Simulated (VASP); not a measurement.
Method: PBE GGA, VASP's PBE PAW potentials (set 64) (plane waves; VASP).

VASP ran on this input.

**INCAR**
```
SYSTEM  =  LaB6
PREC  =  Accurate; ENCUT  =  400; LREAL  =  .FALSE.
LASPH  =  .TRUE.
EDIFF  =  1E-6; NELM  =  100; ALGO  =  Normal
LMAXMIX  =  6
ISMEAR  =  0; SIGMA  =  0.136
GGA  =  PE
ISIF  =  2
LWAVE  =  .FALSE.; LCHARG  =  .FALSE.
```

### POSCAR
```
LaB6
1.0
  4.1862460000   0.0000000000   0.0000000000
  0.0000000000   4.1862460000   0.0000000000
  0.0000000000   0.0000000000   4.1862460000
La B
1 6
direct
  0.0000000000   0.0000000000   0.0000000000
  0.8001200000   0.5000000000   0.5000000000
  0.1998800000   0.5000000000   0.5000000000
  0.5000000000   0.8001200000   0.5000000000
  0.5000000000   0.1998800000   0.5000000000
  0.5000000000   0.5000000000   0.8001200000
  0.5000000000   0.5000000000   0.1998800000
```

### KPOINTS
```
K-points
0
gamma
 7 7 7
0 0 0
```

POTCAR, in this order: La B (PBE.64 set). Program: vasp_std.

At this cut-off the stress carries a Pulay error, which pulls relaxed volumes low.

Q: Estimate the energy per atom (σ→0), pressure, band gap (on the k-mesh).

A: 
```json
{
  "energy per atom (σ→0)": "-7001 meV/atom",
  "band gap (on the k-mesh)": "none (metal, semimetal or under 0.01 eV)",
  "pressure": "-3.77 GPa"
}
```

File OSZICAR:
```
...
DAV:   9    -0.490344636596E+02    0.11199E+00   -0.29249E-01  1224   0.488E+00    0.714E-01
DAV:  10    -0.490144347666E+02    0.20029E-01   -0.26260E-01  1244   0.441E+00    0.179E-01
DAV:  11    -0.490137558931E+02    0.67887E-03   -0.12742E-02  1174   0.108E+00    0.930E-02
DAV:  12    -0.490136190625E+02    0.13683E-03   -0.71668E-04  1240   0.203E-01    0.596E-02
DAV:  13    -0.490134493004E+02    0.16976E-03   -0.11911E-03  1230   0.324E-01    0.524E-03
DAV:  14    -0.490134541328E+02   -0.48324E-05   -0.40643E-05  1024   0.463E-02    0.235E-03
DAV:  15    -0.490134544008E+02   -0.26800E-06   -0.22497E-06   892   0.138E-02
   1 F= -.49013454E+02 E0= -.49004529E+02  d E =-.178499E-01
```

The structure comes from a computed database's LaB6 entry with its cell scaled, and the negative pressure shows that the cell is stretched at this level; how the phase stands against other phases isn't given here. The cell was not relaxed at this level. The electron count is odd and the run is not spin-polarised, which forces a metal.
